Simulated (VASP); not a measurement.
Shape and ions are relaxed at each volume.

Here is the system:

```xyz
4
Lattice="2.0217 -3.5017 0.0000 2.0217 3.5017 0.0000 0.0000 0.0000 5.5392" Properties=species:S:1:pos:R:3 pbc="T T T"
Mn     0.0000     0.0000     2.7696
Mn     0.0000     0.0000     0.0000
Sb     2.0217     1.1672     1.3848
Sb     2.0217    -1.1672     4.1544
```
Starting moments (μB, in the order of the record's atoms Mn Mn Sb Sb): 2.9 2.9 -0.1 -0.1.

These are rev-vdW-DF2, VASP's PBE PAW potentials (set 64) (plane waves; VASP) values and carry that method's errors. Run with 520 eV cut-off, 9×9×6 Γ-centred mesh, first-order Methfessel-Paxton smearing of 0.10 eV, potentials Mn_pv Sb.

Problem. Give the energy at these volumes per atom, relative to the lowest: 18.15, 18.73, 19.31, 19.89, 20.47 Å³.

Solution. 20.4, 6.5, 1.3, 0.0, 6.0 meV/atom. The curvature is uneven: it drops around the middle volume and rises again on both sides. In a magnet this can come from moments that change with volume or from runs that end in different magnetic states, so these points give the rough shape of the well but no reliable bulk modulus.

The compound is MnSb in the NiAs type structure. It was relaxed first, which changed the volume by -8 %.
